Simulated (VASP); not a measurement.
# Al3GaO6 (R3) in VASP: notebook, part 2 of 2

VASP 6.6.1. The steps go on from the part before.

### 4 Relaxation of cell and atoms, PBEsol

Contents of INCAR:

```
SYSTEM = Al3GaO6
PREC     = Accurate       ! precision mode
ENCUT    = 600            ! plane-wave cutoff, eV
EDIFF    = 1E-6           ! SCF threshold, eV
ISMEAR   = 0              ! smearing method
SIGMA    = 0.02           ! smearing width, eV
LREAL    = .FALSE.        ! projectors in reciprocal space
LASPH    = .TRUE.         ! aspherical terms in the spheres
NELM     = 100            ! most SCF steps
ALGO     = Fast           ! electronic algorithm
ISIF     = 3              ! what is computed and relaxed
LWAVE    = .FALSE.        ! write WAVECAR
LCHARG   = .FALSE.        ! write CHGCAR
GGA      = PS             ! functional
IBRION   = 2              ! ionic algorithm
NSW      = 60             ! ionic steps
EDIFFG   = -0.01          ! ionic threshold
KPAR     = 8
```

Contents of KPOINTS:

```
regular mesh
0
G
  6 6 6
  0 0 0
```

Contents of POSCAR:

```
Al3GaO6
1.0
   -2.4236351600      4.1978592400      0.0000000000
   -4.8472703300      0.0000000000      0.0000000000
   -2.4236351600      1.3992864100      4.4105213400
Ga Al O
1 3 6
Direct
    0.3520960000      0.3520960000      0.9437120000
    0.1479040000      0.1479040000      0.5562880000
    0.8520960000      0.8520960000      0.4437120000
    0.6479040000      0.6479040000      0.0562880000
    0.2500000000      0.5561455000      0.2500000000
    0.4438545000      0.0561455000      0.7500000000
    0.5561455000      0.9438545000      0.2500000000
    0.9438545000      0.2500000000      0.2500000000
    0.0561455000      0.7500000000      0.7500000000
    0.7500000000      0.4438545000      0.7500000000
```

Potentials or basis: VASP PAW PBE potentials, release 64 (Ga_d, Al, O).

Run with:

```
$ cat potpaw_PBE.64/Ga_d/POTCAR potpaw_PBE.64/Al/POTCAR potpaw_PBE.64/O/POTCAR > POTCAR
$ mpirun -np 8 vasp_std > vasp.out
```

OUTCAR:

```text
SYSTEM = Al3GaO6
   PREC = Accurate
   ENCUT = 600
   EDIFF = 1E-6
   ISMEAR = 0
   LREAL = .FALSE.
   LASPH = .TRUE.
   NELM = 100
   ISIF = 3
   GGA = PS
   IBRION = 2
   NSW = 60
   EDIFFG = -0.01

 ion  position               nearest neighbor table
   1  0.352  0.352  0.944-  10 1.89   9 1.89   6 1.89   5 2.01   7 2.01   8 2.01   2 2.70   4 2.84
                             4 2.84   4 2.84
   2  0.148  0.148  0.556-   6 1.89  10 1.89   9 1.89   8 2.01   7 2.01   5 2.01   1 2.70   3 2.84
                             3 2.84   3 2.84
   3  0.852  0.852  0.444-   7 1.89   5 1.89   8 1.89   9 2.01   6 2.01  10 2.01   4 2.70   2 2.84
                             2 2.84   2 2.84   4 3.28   4 3.28   4 3.28
   4  0.648  0.648  0.056-   5 1.89   8 1.89   7 1.89  10 2.01   6 2.01   9 2.01   3 2.70   1 2.84
                             1 2.84   1 2.84   3 3.28   3 3.28   3 3.28
   5  0.250  0.556  0.250-   4 1.89   3 1.89   1 2.01   2 2.01
   6  0.444  0.056  0.750-   2 1.89   1 1.89   4 2.01   3 2.01
   7  0.556  0.944  0.250-   3 1.89   4 1.89   1 2.01   2 2.01
   8  0.944  0.250  0.250-   4 1.89   3 1.89   2 2.01   1 2.01
   9  0.056  0.750  0.750-   1 1.89   2 1.89   3 2.01   4 2.01
  10  0.750  0.444  0.750-   1 1.89   2 1.89   4 2.01   3 2.01

  LATTYP: Found a trigonal (rhomboedric) cell.
 ALAT       =     5.2234766560
 COS(alpha) =     0.5694286098

  Lattice vectors:

 A1 = (   0.0000000000,  -2.7985728300,   4.4105213400)
 A2 = (   2.4236351700,   1.3992864100,   4.4105213400)
 A3 = (  -2.4236351600,   1.3992864100,   4.4105213400)

Analysis of symmetry for initial positions (statically):
=====================================================================
 Subroutine PRICEL returns:
 Original cell was already a primitive cell.

 Routine SETGRP: Setting up the symmetry group for a
 trigonal (rhombohedral) supercell.

 Subroutine GETGRP returns: Found  3 space group operations
 (whereof  3 operations were pure point group operations)
 out of a pool of 12 trial point group operations.

The static configuration has the point symmetry C_3 .

Analysis of symmetry for dynamics (positions and initial velocities):
=====================================================================
 Subroutine PRICEL returns:
 Original cell was already a primitive cell.

 Routine SETGRP: Setting up the symmetry group for a
 trigonal (rhombohedral) supercell.

 Subroutine GETGRP returns: Found  3 space group operations
 (whereof  3 operations were pure point group operations)
 out of a pool of 12 trial point group operations.

The dynamic configuration has the point symmetry C_3 .

 Subroutine INISYM returns: Found  3 space group operations
 (whereof  3 operations are pure point group operations),
 and found     1 'primitive' translations

----------------------------------------------------------------------------------------

                                     Primitive cell

  volume of cell :      89.7460

  direct lattice vectors                    reciprocal lattice vectors
    -2.423635160  4.197859240  0.000000000     0.000000000  0.238216658 -0.075576855
[... 90 lines left out ...]
   NGX,Y,Z   is equivalent  to a cutoff of  13.72, 13.72, 13.37 a.u.
   NGXF,Y,Z  is equivalent  to a cutoff of  27.44, 27.44, 26.73 a.u.
 SYSTEM =  Al3GaO6
   PREC   = accura    normal or accurate (medium, high low for compatibility)
   ISTART =      0    job   : 0-new  1-cont  2-samecut
   ICHARG =      2    charge: 1-file 2-atom 10-const
   ISPIN  =      1    spin polarized calculation?
   LNONCOLLINEAR =      F non collinear calculations
   LSORBIT =      F    spin-orbit coupling
   LASPH  =      T    aspherical Exc in radial PAW
   ENCUT  =  600.0 eV  44.10 Ry    6.64 a.u.   9.68  9.68 10.43*2*pi/ulx,y,z
   NELM   =    100;   NELMIN=  2; NELMDL= -5     # of ELM steps
   EDIFF  = 0.1E-05   stopping-criterion for ELM
   LREAL  =      F    real-space projection
   EDIFFG = -.1E-01   stopping-criterion for IOM
   NSW    =     60    number of steps for IOM
   IBRION =      2    ionic relax: 0-MD 1-quasi-New 2-CG
   NFREE  =      1    steps in history (QN), initial steepest desc. (CG)
   ISIF   =      3    stress and relaxation
   ISYM   =      2    0-nonsym 1-usesym 2-fastsym
   POTIM  = 0.5000    time-step for ionic-motion
   TEBEG  =    0.0;   TEEND  =   0.0 temperature during run
   PSTRESS=    0.0 pullay stress
   NELECT =      58.0000    total number of electrons
   NUPDOWN=      -1.0000    fix difference up-down
   EMIN   =  10.00;   EMAX   =-10.00  energy-range for DOS
   EFERMI =   0.00;   METHOD = LEGACY
   ISMEAR =     0;   SIGMA  =   0.02  broadening in eV -4-tet -1-fermi 0-gaus
   EFERMI_NEDOS =   21; number of points for ismear=-14 and -15
   IALGO  =     68    algorithm
   IMIX   =      4    mixing-type and parameters
     AMIX     =   0.40;   BMIX     =  1.00
     AMIX_MAG =   1.60;   BMIX_MAG =  1.00
  volume/ion in A,a.u.               =       8.97        60.56
  Fermi-wavevector in a.u.,A,eV,Ry     =   1.415400  2.674718 27.257324  2.003357
  Thomas-Fermi vector in A             =   2.536842
   LORBIT       =      0    0 simple, 1 ext, 2 COOP (PROOUT), +10 PAW based schemes
   GGA     = PS    functional components
   LHFCALC =     F    Hartree Fock is set to
   AEXX    =    0.0000 exact exchange contribution
   IVDW    =     0    specifies the selected vdW correction
   LEPSILON=     F    determine dielectric tensor
   LRPA    =     F    only Hartree local field effects (RPA)
 conjugate gradient relaxation of ions
 non-spin polarized calculation
 RMM-DIIS sequential band-by-band and
 Gauss-broadening in eV      SIGMA  =   0.02
  energy-cutoff  :      600.00
  volume of cell :       89.75
 maximum number of plane-waves:      3013
   NGX = 19   NGY = 19   NGZ = 21

--------------------------------------- Ionic step        1  -------------------------------------------

 number of electron      57.9999995 magnetization

 Free energy of the ion-electron system (eV)
  ---------------------------------------------------
  ext. energy  EPLUGINS =         0.00000000
  ---------------------------------------------------
  free energy    TOTEN  =       -74.70503510 eV

  energy without entropy =      -74.70503510  energy(sigma->0) =      -74.70503510

------------------------ aborting loop because EDIFF is reached ----------------------------------------

  FORCE on cell =-STRESS in cart. coord.  units (eV):
  Direction    XX          YY          ZZ          XY          YZ          ZX
  --------------------------------------------------------------------------------------
  -------------------------------------------------------------------------------------
  Total       -1.3312350     -1.3312350     -1.6048623      0.0000001      0.0000000     -0.0000000
  in kB      -23.7656820    -23.7656819    -28.6505735      0.0000015      0.0000000     -0.0000000
  external PRESSURE =     -25.3939791 kB  Pullay stress =       0.0000000 kB
[... 113 lines left out ...]
  FREE ENERGIE OF THE ION-ELECTRON SYSTEM (eV)
  ---------------------------------------------------
  free  energy   TOTEN  =       -74.8817859581 eV

  energy  without entropy=      -74.8817859581  energy(sigma->0) =      -74.88178596

[... ionic steps 4 to 9 ...]

--------------------------------------- Ionic step       10  -------------------------------------------

 number of electron      58.0000003 magnetization

------------------------ aborting loop because EDIFF is reached ----------------------------------------
[... 83 lines left out ...]
--------------------------------------- Ionic step       12  -------------------------------------------

 number of electron      58.0000003 magnetization

 Free energy of the ion-electron system (eV)
  ---------------------------------------------------
  ext. energy  EPLUGINS =         0.00000000
  ---------------------------------------------------
  free energy    TOTEN  =       -74.92353578 eV

  energy without entropy =      -74.92353578  energy(sigma->0) =      -74.92353578

 E-fermi :   5.6353     XC(G=0): -12.0652

 val. band max:        5.5449643499   @ k =  -0.1667   0.1667   0.0000
 cond. band min:      10.3482262376   @ k =   0.0000   0.0000   0.0000
 fundamental gap:      4.8032618877
 Fermi energy:         5.6352677238

 k-point     1 :       0.0000    0.0000    0.0000
  band No.  band energies     occupation
      1     -13.5724      2.00000
      2     -11.2751      2.00000
      3     -11.1587      2.00000
      4     -11.1587      2.00000
      5     -10.7715      2.00000
      6     -10.7715      2.00000
[... 901 lines left out ...]
     34      15.6073      0.00000
     35      16.2294      0.00000

 [... further k-points ...]
[... 5 lines left out ...]
  --------------------------------------------------------------------------------------
  -------------------------------------------------------------------------------------
  Total        0.0299211      0.0299211      0.0219828      0.0000001     -0.0000000      0.0000000
  in kB        0.5428074      0.5428074      0.3987972      0.0000019     -0.0000000      0.0000000
  external PRESSURE =       0.4948040 kB  Pullay stress =       0.0000000 kB
[... 25 lines left out ...]
  FREE ENERGIE OF THE ION-ELECTRON SYSTEM (eV)
  ---------------------------------------------------
  free  energy   TOTEN  =       -74.9235357839 eV

  energy  without entropy=      -74.9235357839  energy(sigma->0) =      -74.92353578

 reached required accuracy - stopping structural energy minimisation
```

Run time: 4.5 min. Hardware: 8 MPI ranks of Intel Xeon Platinum 8488C (Sapphire Rapids), shared host; peak memory 0.38 GiB.

Results:

* Free energy: -74.9235 eV
* Relaxed volume: 8.83 Å³/atom
* Relaxed cell: a = 4.830 Å, b = 4.830 Å, c = 5.185 Å, α = 62.24°, β = 62.24°, γ = 60.00°
* Space group after relaxing (to 0.05 Å): R3 (No. 146)
* Energy gained by relaxing: 21.9 meV/atom
* Ionic steps: 12
* Pressure after relaxing: 0.0 GPa
* Largest force after relaxing: 0.007 eV/Å
* Band gap on the k mesh: 4.80 eV, indirect (least direct gap 4.88 eV)

Forces in eV/Å, atoms in the order of the input:
```
Ga   0.000  0.000 -0.007
Al   0.000  0.000  0.001
Al   0.000  0.000  0.005
Al   0.000  0.000  0.001
O    0.001  0.001  0.000
O   -0.001 -0.002  0.000
O    0.000 -0.002  0.000
O   -0.001  0.001  0.000
O   -0.002  0.002  0.000
O    0.002  0.001  0.000
```

The path:
```csv
step,energy change (eV),largest force (eV/Å),pressure (GPa),volume (Å³)
1,0.0000,1.3247,-2.54,89.75
2,-0.1705,0.5049,1.49,87.91
3,-0.1768,0.5097,0.75,88.20
4,-0.2057,0.2533,-0.38,88.53
5,-0.2101,0.2011,-0.98,88.73
6,-0.2176,0.0590,0.58,88.11
7,-0.2176,0.0658,0.45,88.16
8,-0.2182,0.0362,-0.23,88.42
9,-0.2183,0.0301,-0.05,88.36
10,-0.2185,0.0172,-0.05,88.35
11,-0.2185,0.0132,-0.03,88.34
12,-0.2185,0.0069,0.05,88.32
```

Final structure:
```cif
data_structure
_symmetry_space_group_name_H-M 'P 1'
_symmetry_Int_Tables_number 1
_cell_length_a 4.8301
_cell_length_b 4.8301
_cell_length_c 5.1850
_cell_angle_alpha 62.240
_cell_angle_beta 62.240
_cell_angle_gamma 60.000
_cell_volume 88.32
loop_
_atom_site_label
_atom_site_type_symbol
_atom_site_fract_x
_atom_site_fract_y
_atom_site_fract_z
_atom_site_occupancy
Ga1 Ga 0.35844 0.35844 0.92467 1
Al1 Al 0.15100 0.15100 0.54700 1
Al2 Al 0.85210 0.85210 0.44371 1
Al3 Al 0.64669 0.64669 0.05994 1
O1 O 0.25139 0.55592 0.25835 1
O2 O 0.44311 0.04198 0.74987 1
O3 O 0.55592 0.93433 0.25835 1
O4 O 0.93433 0.25139 0.25835 1
O5 O 0.04198 0.76504 0.74987 1
O6 O 0.76504 0.44311 0.74987 1
```

Caveat: the PAW data sets were made with another functional, which shifts forces and pressure a little. A k mesh can miss the band edges.
